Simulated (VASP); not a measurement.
# CaPd3O4 (P1) in VASP: a series of runs

CaPd3O4 is run at these levels: PBE; tasks: single point.

Everything below comes from runs of VASP 6.6.1. Logs are shortened: lines on timing, memory, paths and dates and some standing lists are left out, and cuts for length are marked.

### 1 The cell of the first run

The typed cell holds 16 atoms: a = 5.650 Å, b = 5.736 Å, c = 5.845 Å, α = 89.68°, β = 89.57°, γ = 89.73°.

### 2 Single point, PBE

File INCAR:

```
SYSTEM = CaPd3O4
  PREC = Accurate
  ENCUT = 520
  EDIFF = 1E-7
  ISMEAR = 1
  SIGMA = 0.1
  LREAL = Auto
  LASPH = .True.
  NELM = 100
  ALGO = Normal
  ISIF = 2
  LWAVE = .False.
  LCHARG = .False.
  GGA = PE
  NBANDS = 78
```

File KPOINTS:

```
Automatic mesh
0
Gamma
  3 3 3
  0 0 0
```

File POSCAR:

```
CaPd3O4
1.0
    5.6500310000      0.0134560000      0.0217070000
    0.0134560000      5.7354820000      0.0161760000
    0.0217070000      0.0161760000      5.8448960000
Ca Pd O
2 6 8
Direct
    0.9841622531      0.0217426303      0.0431285828
    0.4867389365      0.5009175932      0.5355218493
    0.2418711227      0.0106162370      0.5343809326
    0.4871129400      0.7408322571      0.0026788393
    0.7706174230      0.9905014330      0.5149253052
    0.5164352737      0.2870326136      0.9983592009
    0.0293423482      0.4548375151      0.7828133493
    0.0224354600      0.5282856186      0.2907055053
    0.2569202019      0.2519378782      0.2220398252
    0.2688138873      0.7280500000      0.7482177476
    0.7452133039      0.7916506334      0.2398894547
    0.7552900363      0.2568692684      0.7394134647
    0.7763801585      0.7730064524      0.7785259077
    0.7421934242      0.2918150716      0.2125342875
    0.2573881110      0.2525450023      0.7524277093
    0.2806244161      0.7174767550      0.2981518545
```

Potentials or basis: VASP PAW PBE potentials, release 64 (Ca_sv, Pd, O).

Command:

```sh
cat potpaw_PBE.64/Ca_sv/POTCAR potpaw_PBE.64/Pd/POTCAR potpaw_PBE.64/O/POTCAR > POTCAR
mpirun -np 1 vasp_std > vasp.out
```

OUTCAR:

```text
SYSTEM = CaPd3O4
   PREC = Accurate
   ENCUT = 520
   EDIFF = 1E-7
   ISMEAR = 1
   LREAL = Auto
   LASPH = .True.
   NELM = 100
   ISIF = 2
   GGA = PE

 ion  position               nearest neighbor table
   1  0.984  0.022  0.043-  11 2.21  14 2.29   9 2.30  13 2.42   7 2.92   5 3.01   6 3.06   8 3.18
                             3 3.23   4 3.26   8 3.26   4 3.27   3 3.30
   2  0.487  0.501  0.536-  10 2.18  16 2.19  15 2.30  12 2.38   7 2.96   6 2.97   8 3.00   4 3.06
                             3 3.14   3 3.23   5 3.24
   3  0.242  0.011  0.534-  15 1.89  10 2.05  16 2.19   9 2.29   5 2.67   5 2.99   2 3.14   7 3.17
                             2 3.23   1 3.23   1 3.30   8 3.36   4 3.43
   4  0.487  0.741  0.003-  10 1.94  11 2.04  16 2.08  13 2.10   6 2.61   2 3.06   6 3.14   1 3.26
                             1 3.27   7 3.34   8 3.34   3 3.43
   5  0.771  0.991  0.515-  13 1.98  11 1.98  12 2.02  14 2.47   3 2.67   3 2.99   1 3.01   2 3.24
                             8 3.28   7 3.44
   6  0.516  0.287  0.998-  14 1.79   9 1.97  12 2.03  15 2.07   4 2.61   2 2.97   1 3.06   4 3.14
                             7 3.18   7 3.30
   7  0.029  0.455  0.783-  15 1.74  12 1.94  10 2.08  13 2.31   8 2.91   1 2.92   2 2.96   8 3.00
                             3 3.17   6 3.18   6 3.30   4 3.34   5 3.44
   8  0.022  0.528  0.291-  16 1.82   9 2.10  14 2.14  11 2.19   7 2.91   7 3.00   2 3.00   1 3.18
                             1 3.26   5 3.28   4 3.34   3 3.36
   9  0.257  0.252  0.222-   6 1.97   8 2.10   3 2.29   1 2.30
  10  0.269  0.728  0.748-   4 1.94   3 2.05   7 2.08   2 2.18
  11  0.745  0.792  0.240-   5 1.98   4 2.04   8 2.19   1 2.21
  12  0.755  0.257  0.739-   7 1.94   5 2.02   6 2.03   2 2.38
  13  0.776  0.773  0.779-   5 1.98   4 2.10   7 2.31   1 2.42
  14  0.742  0.292  0.213-   6 1.79   8 2.14   1 2.29   5 2.47
  15  0.257  0.253  0.752-   7 1.74   3 1.89   6 2.07   2 2.30
  16  0.281  0.717  0.298-   8 1.82   4 2.08   3 2.19   2 2.19

  LATTYP: Found a triclinic cell.
 ALAT       =     8.1600564187
 B/A-ratio  =     0.6924080461
 C/A-ratio  =     1.0007355037
 COS(alpha) =     0.0020846474
 COS(beta)  =     0.5113207169
 COS(gamma) =     0.6978247648

  Lattice vectors:

 A1 = (  -5.6717380000,  -0.0296320000,  -5.8666030000)
 A2 = (  -5.6500310000,  -0.0134560000,  -0.0217070000)
 A3 = (  -0.0082510000,   5.7193060000,  -5.8287200000)

Analysis of symmetry for initial positions (statically):
=====================================================================
 Subroutine PRICEL returns:
 Original cell was already a primitive cell.

 Routine SETGRP: Setting up the symmetry group for a
 triclinic supercell.

 Subroutine GETGRP returns: Found  1 space group operations
 (whereof  1 operations were pure point group operations)
 out of a pool of  2 trial point group operations.

The static configuration has the point symmetry C_1 .

Analysis of symmetry for dynamics (positions and initial velocities):
=====================================================================
 Subroutine PRICEL returns:
 Original cell was already a primitive cell.

 Routine SETGRP: Setting up the symmetry group for a
 triclinic supercell.

 Subroutine GETGRP returns: Found  1 space group operations
 (whereof  1 operations were pure point group operations)
 out of a pool of  2 trial point group operations.

The dynamic configuration has the point symmetry C_1 .

 Subroutine INISYM returns: Found  1 space group operations
 (whereof  1 operations are pure point group operations),
 and found     1 'primitive' translations

----------------------------------------------------------------------------------------

                                     Primitive cell

  volume of cell :     189.4024

  direct lattice vectors                    reciprocal lattice vectors
     5.650031000  0.013456000  0.021707000     0.176993685 -0.000413394 -0.000656182
     0.013456000  5.735482000  0.016176000    -0.000413394  0.174355589 -0.000481001
     0.021707000  0.016176000  5.844896000    -0.000656182 -0.000481001  0.171093211

  length of vectors
     5.650088721  5.735520595  5.844958692     0.176995384  0.174356743  0.171095145

  position of ions in fractional coordinates (direct lattice)
     0.984162253  0.021742630  0.043128583
     0.486738936  0.500917593  0.535521849
     0.241871123  0.010616237  0.534380933
     0.487112940  0.740832257  0.002678839
     0.770617423  0.990501433  0.514925305
     0.516435274  0.287032614  0.998359201
[... 8 lines left out ...]
     0.257388111  0.252545002  0.752427709
     0.280624416  0.717476755  0.298151854

  ion indices of the primitive-cell ions
   primitive index   ion index
                 1           1
                 2           2
                 3           3
                 4           4
                 5           5
                 6           6
[... 8 lines left out ...]
                15          15
[... 74 lines left out ...]
   NUPDOWN=      -1.0000    fix difference up-down
   EMIN   =  10.00;   EMAX   =-10.00  energy-range for DOS
   EFERMI =   0.00;   METHOD = LEGACY
   ISMEAR =     1;   SIGMA  =   0.10  broadening in eV -4-tet -1-fermi 0-gaus
   EFERMI_NEDOS =   21; number of points for ismear=-14 and -15
   IALGO  =     38    algorithm
   IMIX   =      4    mixing-type and parameters
     AMIX     =   0.40;   BMIX     =  1.00
     AMIX_MAG =   1.60;   BMIX_MAG =  1.00
  volume/ion in A,a.u.               =      11.84        79.88
  Fermi-wavevector in a.u.,A,eV,Ry     =   1.436646  2.714866 28.081751  2.063950
  Thomas-Fermi vector in A             =   2.555811
   LORBIT       =      0    0 simple, 1 ext, 2 COOP (PROOUT), +10 PAW based schemes
   GGA     = PE    functional components
   LHFCALC =     F    Hartree Fock is set to
   AEXX    =    0.0000 exact exchange contribution
   IVDW    =     0    specifies the selected vdW correction
   LEPSILON=     F    determine dielectric tensor
   LRPA    =     F    only Hartree local field effects (RPA)
 non-spin polarized calculation
 Methfessel and Paxton  Order N= 1 SIGMA  =   0.10
  energy-cutoff  :      520.00
  volume of cell :      189.40
 maximum number of plane-waves:      5115
 NGX is ok and might be reduce to    42
   NGX = 21   NGY = 21   NGZ = 21

 number of electron     128.0000020 magnetization

 Free energy of the ion-electron system (eV)
  ---------------------------------------------------
  ext. energy  EPLUGINS =         0.00000000
  ---------------------------------------------------
  free energy    TOTEN  =       -88.49966086 eV

  energy without entropy =      -88.50237787  energy(sigma->0) =      -88.50056653

 E-fermi :   7.2467     XC(G=0): -11.9468

 val. band max:        7.1363882557   @ k =   0.3333  -0.0000   0.0000
 cond. band min:       7.2548128557   @ k =   0.0000   0.0000   0.0000
 fundamental gap:      0.1184246000
 Fermi energy:         7.2466528303

 k-point     1 :       0.0000    0.0000    0.0000
  band No.  band energies     occupation
      1     -32.2406      2.00000
      2     -32.1754      2.00000
      3     -14.1302      2.00000
      4     -13.9373      2.00000
      5     -13.7460      2.00000
      6     -13.6265      2.00000
[... 68 lines left out ...]
     75      12.7606      0.00000
     76      12.8072      0.00000

 k-point     2 :       0.3333   -0.0000    0.0000
  band No.  band energies     occupation
      1     -32.2405      2.00000
      2     -32.1753      2.00000
      3     -14.0935      2.00000
      4     -13.9385      2.00000
      5     -13.7388      2.00000
      6     -13.6420      2.00000
[... 68 lines left out ...]
     75      12.3860      0.00000
     76      12.6849      0.00000

 k-point     3 :       0.0000    0.3333    0.0000
  band No.  band energies     occupation
      1     -32.2405      2.00000
      2     -32.1754      2.00000
      3     -14.1123      2.00000
      4     -13.9100      2.00000
      5     -13.7524      2.00000
      6     -13.6340      2.00000
[... 858 lines left out ...]
     75      12.4861      0.00000
     76      12.6181      0.00000

 k-point    14 :      -0.3333   -0.3333    0.3333
  band No.  band energies     occupation
      1     -32.2404      2.00000
      2     -32.1751      2.00000
      3     -14.1450      2.00000
      4     -13.9319      2.00000
      5     -13.7093      2.00000
      6     -13.6497      2.00000
[... 68 lines left out ...]
     75      12.5682      0.00000
     76      12.6077      0.00000
 [bands above 76 left out]

------------------------ aborting loop because EDIFF is reached ----------------------------------------

  FORCE on cell =-STRESS in cart. coord.  units (eV):
  Direction    XX          YY          ZZ          XY          YZ          ZX
  --------------------------------------------------------------------------------------
  -------------------------------------------------------------------------------------
  Total       28.0178383     21.2076376     16.5971941     -0.3846135      1.9345400      2.0673637
  in kB      237.0061732    179.3978891    140.3976072     -3.2534902     16.3645006     17.4880716
  external PRESSURE =     185.6005565 kB  Pullay stress =       0.0000000 kB

 VOLUME and BASIS-vectors are now :
 -----------------------------------------------------------------------------
  energy-cutoff  :      520.00
  volume of cell :      189.40
      direct lattice vectors                 reciprocal lattice vectors
     5.650031000  0.013456000  0.021707000     0.176993685 -0.000413394 -0.000656182
     0.013456000  5.735482000  0.016176000    -0.000413394  0.174355589 -0.000481001
     0.021707000  0.016176000  5.844896000    -0.000656182 -0.000481001  0.171093211

 POSITION                                       TOTAL-FORCE (eV/Angst)
 -----------------------------------------------------------------------------------
      5.56178      0.13864      0.27380         0.577983     -0.551119     -0.909013
      2.76846      2.88822      3.14874         2.078078     -0.474112     -1.248116
      1.37832      0.07279      3.12882         1.336995     -2.368909     -3.358184
      2.76223      4.25563      0.03822         1.940011      1.767305      1.366065
      4.37852      5.69970      3.04244        -1.779683      2.025409     -0.834661
      2.94341      1.66937      5.85116        -2.925659     -2.076897     -2.800516
[... 8 lines left out ...]
      1.47398      1.46410      4.40753         4.510711     -3.186035      1.054557
      1.60166      4.12367      1.76036         1.327778      3.641633     -0.310460
 -----------------------------------------------------------------------------------
    total drift:                               -0.005133     -0.005053      0.010894

  FREE ENERGIE OF THE ION-ELECTRON SYSTEM (eV)
  ---------------------------------------------------
  free  energy   TOTEN  =       -88.4996608647 eV

  energy  without entropy=      -88.5023778732  energy(sigma->0) =      -88.50056653
```

It took 9.1 min on 1 thread of Intel Xeon Platinum 8259CL at 2.50GHz (Skylake/Cascade Lake), shared host; peak memory 0.38 GiB.

What came out:

```yaml
Free_energy: -88.4997 eV
Pressure: 18.6 GPa
Largest_force: 9.527 eV/Å
Band_gap_on_the_k_mesh: 0.02 eV (least direct gap 0.05 eV)
```

Forces in eV/Å, atoms in the order of the input:
```
Ca   0.578 -0.551 -0.909
Ca   2.078 -0.474 -1.248
Pd   1.337 -2.369 -3.358
Pd   1.940  1.767  1.366
Pd  -1.780  2.025 -0.835
Pd  -2.926 -2.077 -2.801
Pd  -5.286  7.915 -0.422
Pd  -4.071 -2.680 -2.392
O   -0.500  0.167  2.353
O   -1.027  0.241  1.035
O    0.910 -1.520  0.955
O   -0.171 -0.853  0.486
O   -0.286 -1.732  0.477
O    3.366 -0.315  4.548
O    4.511 -3.186  1.055
O    1.328  3.642 -0.310
```

Stress tensor (GPa, compression positive):
```
23.70 -0.33  1.75
-0.33 17.94  1.64
 1.75  1.64 14.04
```

Caveat: the stress differs along the axes, from 14 to 24 GPa; the smearing spreads over this small gap; semilocal functionals underestimate gaps, and a narrow one can read as zero; forces of over 1 eV/Å act on the atoms, so gaps and moduli don't describe the material at rest.

### 3 Single point, PBE

File INCAR:

```
ALGO = Normal
EDIFF = 1E-7
ENCUT = 520
GGA = PE
ISIF = 2
ISMEAR = 1
LASPH = True
LCHARG = False
LREAL = Auto
LWAVE = False
NBANDS = 78
NELM = 100
PREC = Accurate
SIGMA = 0.1
```

File KPOINTS:

```
k-points
0
Gamma
  3 3 3
```

File POSCAR:

```
CaPd3O4
1.0
    5.6500310000      0.0134560000      0.0217070000
    0.0134560000      5.7354820000      0.0161760000
    0.0217070000      0.0161760000      5.8448960000
Ca Pd O
2 6 8
Direct
    0.9886942898      0.0189371238      0.0383652825
    0.4912481235      0.4990682513      0.5349155141
    0.2414412890      0.0086189663      0.5319139320
    0.4872533573      0.7421825538      0.0035757089
    0.7666108608      0.9912311498      0.5139754451
    0.5162720973      0.2850266327      0.9959150156
    0.0242769787      0.4595068894      0.7847327029
    0.0228524560      0.5247513974      0.2886562161
    0.2540873734      0.2542741096      0.2306146059
    0.2675261006      0.7342080043      0.7474886229
    0.7432398107      0.7924684457      0.2419299717
    0.7577708310      0.2560408234      0.7445537700
    0.7742279713      0.7696386558      0.7836505831
    0.7530457058      0.2954161944      0.2275439947
    0.2771652087      0.2434174119      0.7566938838
    0.2864413805      0.7306411425      0.2981901416
```

Potentials or basis: VASP PAW PBE potentials, release 64 (Ca_sv, Pd, O).

Command:

```sh
cat potpaw_PBE.64/Ca_sv/POTCAR potpaw_PBE.64/Pd/POTCAR potpaw_PBE.64/O/POTCAR > POTCAR
mpirun -np 1 vasp_std > vasp.out
```

It took 8.9 min on 1 thread of Intel Xeon Platinum 8259CL at 2.50GHz (Skylake/Cascade Lake), shared host; peak memory 0.38 GiB.

Results (log left out):

| Property | Result |
| --- | --- |
| Free energy | -90.2292 eV |
| Pressure | 13.8 GPa |
| Largest force | 5.302 eV/Å |
| Band gap on the k mesh | zero (filled and empty bands overlap) |

Forces in eV/Å, atoms in the order of the input:
```
Ca   0.428 -0.398 -0.629
Ca   1.624 -0.211 -1.245
Pd   1.491 -1.930 -3.154
Pd   1.920  1.750  1.332
Pd  -1.324  2.026 -0.321
Pd  -0.653 -1.862  0.239
Pd  -1.368  5.062 -0.783
Pd  -2.567 -0.961 -1.968
O   -0.003 -0.020  1.783
O   -1.014 -0.228  1.077
O    1.160 -1.646  0.708
O   -0.301 -1.104  0.239
O   -0.267 -1.483 -0.151
O    1.052 -0.792  2.467
O    0.157 -0.166  0.772
O   -0.335  1.963 -0.366
```

Stress tensor (GPa, compression positive):
```
16.53  2.10  1.32
 2.10 13.15  2.04
 1.32  2.04 11.77
```

Levels at points of the mesh, in eV from the Fermi level:
| k point | band 61 | band 62 | band 63 | band 64 | band 65 | band 66 | band 67 | band 68 |
| --- | --- | --- | --- | --- | --- | --- | --- | --- |
| (0.00, 0.00, 0.00) | -0.81 | -0.64 | -0.21 | 0.02 | 0.08 | 1.07 | 1.40 | 1.65 |

Caveat: the k points lie up to 0.37 Å⁻¹ apart; forces of over 1 eV/Å act on the atoms, so gaps and moduli don't describe the material at rest.

### 4 Single point, PBE

File INCAR:

```
SYSTEM = CaPd3O4
PREC = Accurate
ENCUT = 520
EDIFF = 1E-6
ISMEAR = 1
SIGMA = 0.1
LREAL = Auto
LASPH = .TRUE.
NELM = 100
ALGO = Normal
ISIF = 2
LWAVE = .FALSE.
LCHARG = .TRUE.
GGA = PE
LELF = .TRUE.
LVHAR = .TRUE.
NBANDS = 78
```

File KPOINTS:

```
Automatic mesh
0
G
  3 3 3
  0 0 0
```

File POSCAR:

```
CaPd3O4
1.0
    5.6500310000      0.0134560000      0.0217070000
    0.0134560000      5.7354820000      0.0161760000
    0.0217070000      0.0161760000      5.8448960000
Ca Pd O
2 6 8
Direct
    0.9938590383      0.0163340664      0.0334377347
    0.4970108112      0.4967737388      0.5329120611
    0.2416887523      0.0060631403      0.5280541493
    0.4882788497      0.7442211773      0.0051652603
    0.7627623776      0.9932274127      0.5128784619
    0.5160271984      0.2821291916      0.9934123508
    0.0190804486      0.4657254020      0.7862013707
    0.0222908455      0.5208773785      0.2863641064
    0.2523085706      0.2573115298      0.2421048837
    0.2640883648      0.7386453492      0.7499581013
    0.7447351406      0.7898573810      0.2444394736
    0.7616042831      0.2523291798      0.7482309658
    0.7705632839      0.7635758548      0.7883116791
    0.7661689454      0.2970955603      0.2474772781
    0.2966636987      0.2311861158      0.7651018349
    0.2915493664      0.7470689852      0.2965624624
```

Command:

```sh
cat potpaw_PBE.64/Ca_sv/POTCAR potpaw_PBE.64/Pd/POTCAR potpaw_PBE.64/O/POTCAR > POTCAR
mpirun -np 1 vasp_std > vasp.out
```

It took 7.4 min on 1 thread of Intel Xeon Platinum 8259CL at 2.50GHz (Skylake/Cascade Lake), shared host; peak memory 0.37 GiB.

It converged, with:

```
Free energy            : -90.9227 eV
Pressure               : 11.7 GPa
Largest force          : 3.939 eV/Å
Band gap on the k mesh : zero (bands 64 and 65 overlap by 0.03 eV)
```

Forces in eV/Å, atoms in the order of the input:
```
Ca   0.318 -0.304 -0.379
Ca   1.057  0.048 -1.091
Pd   1.578 -1.088 -2.296
Pd   1.887  1.608  1.240
Pd  -0.770  1.714  0.020
Pd   1.673 -1.385  3.286
Pd   0.679  3.366 -0.878
Pd  -1.021  0.862 -1.297
O    0.478 -0.299  1.158
O   -0.904 -0.502  0.906
O    1.216 -1.604  0.511
O   -0.410 -1.058  0.240
O   -0.182 -1.078 -0.800
O   -0.920 -1.503  0.788
O   -3.148  1.063 -0.837
O   -1.533  0.162 -0.572
```

Stress tensor (GPa, compression positive):
```
13.48  3.37  1.61
 3.37 10.58  3.10
 1.61  3.10 11.01
```

Levels at points of the mesh, in eV from the Fermi level:
| k point | band 62 | band 63 | band 64 | band 65 | band 66 | band 67 |
| --- | --- | --- | --- | --- | --- | --- |
| (0.00, 0.00, 0.00) | -0.68 | -0.17 | 0.05 | 0.09 | 1.16 | 1.39 |

Caveat: the k points lie up to 0.37 Å⁻¹ apart; forces of over 1 eV/Å act on the atoms, so gaps and moduli don't describe the material at rest.

### 5 Overview

```csv
cell,gap on the mesh (eV),pressure (GPa),largest force (eV/Å)
"as given, atomic positions A",0.02,18.6,9.53
"as given, atomic positions B",none,13.8,5.30
"as given, atomic positions C",none,11.7,3.94
```

Alike in all rows: task single point; level PBE; potentials or basis VASP PAW PBE potentials, release 64 (Ca_sv, Pd, O); no spin polarisation; k mesh 3 × 3 × 3; cutoff (eV) 520; smearing methfessel-paxton 0.1 eV.

Caveats: some runs use coarse meshes; forces of over 1 eV/Å act on the atoms, so gaps and moduli don't describe the material at rest; the stress differs along the axes, from 14 to 24 GPa (at least some runs); the smearing spreads over this small gap (at least some runs); semilocal functionals underestimate gaps, and a narrow one can read as zero (at least some runs).

Total energies depend on the potentials used, so only differences within one code and one set of settings carry meaning.

The gap in the log of VASP goes by the Fermi energy; the results here count the filled bands.